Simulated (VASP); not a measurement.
An input for Quantum ESPRESSO's pw.x (written as the equivalent of a VASP run, and not itself run):

```
&CONTROL
  calculation = 'scf'
  pseudo_dir = './pseudo'
  outdir = './out'
  tprnfor = .true.
  tstress = .true.
/
&SYSTEM
  ibrav = 0
  nat = 8
  ntyp = 2
  ecutwfc = 82
  occupations = 'smearing'
  smearing = 'fermi-dirac'
  degauss = 0.003675
  input_dft = 'pbe'
/
&ELECTRONS
  conv_thr = 7.3e-08
  electron_maxstep = 100
/
ATOMIC_SPECIES
  Ag 107.868 Ag.upf
  I 126.904 I.upf
CELL_PARAMETERS angstrom
     4.5062800    0.0000000    0.0000000
    -2.2531400    3.9025530    0.0000000
     0.0000000    0.0000000   15.2623700
ATOMIC_POSITIONS crystal
  Ag   0.0010850 -0.0038360  0.3252110
  Ag   0.0044830 -0.0082450  0.8220800
  Ag   0.6761240  0.3422920  0.4233980
  Ag   0.3154290  0.6654540  0.9279580
  I    0.0010480  0.0073860  0.0134180
  I   -0.0088200  0.0037570  0.5136060
  I    0.6631340  0.3260350  0.2376470
  I    0.3475180  0.6671580  0.7366820
K_POINTS automatic
  3 3 1 0 0 0
```

Translate this input to VASP (INCAR, KPOINTS, POSCAR, choice of POTCAR).

Several could match; the one computed here: 
**POSCAR**
```
AgI
1
    4.5062800000     0.0000000000     0.0000000000
   -2.2531400000     3.9025530000     0.0000000000
    0.0000000000     0.0000000000    15.2623700000
Ag I
4 4
Direct
  0.0010850000  -0.0038360000   0.3252110000
  0.0044830000  -0.0082450000   0.8220800000
  0.6761240000   0.3422920000   0.4233980000
  0.3154290000   0.6654540000   0.9279580000
  0.0010480000   0.0073860000   0.0134180000
 -0.0088200000   0.0037570000   0.5136060000
  0.6631340000   0.3260350000   0.2376470000
  0.3475180000   0.6671580000   0.7366820000
```

**INCAR**
```
SYSTEM  =  AgI
PREC  =  Accurate; ENCUT  =  300; LREAL  =  .FALSE.
LASPH  =  .TRUE.
EDIFF  =  1E-6; NELM  =  100; ALGO  =  Normal
LMAXMIX  =  4
ISMEAR  =  -1; SIGMA  =  0.05
GGA  =  PE
ISIF  =  2
LWAVE  =  .FALSE.; LCHARG  =  .FALSE.
```

KPOINTS:
```
Automatic mesh
0
Gamma
3 3 1
0 0 0
```

POTCAR, in this order: Ag I (PBE.64 set). Program: vasp_std.

Limits of the translation: the potentials are each code's own (VASP's PAW set, PseudoDojo norm-conserving files in pw.x), so ENCUT and ecutwfc are chosen apart and not converted; conv_thr bounds pw.x's estimated SCF error, while EDIFF bounds the energy change between steps.

The structure comes from a computed database's AgI entry; how it stands against other phases isn't given here. The cell was not relaxed at this level, atoms are displaced from their ideal sites. The k-mesh is coarse (spacing up to 0.54 per Å, 2π included), so the numbers may not be converged in it.
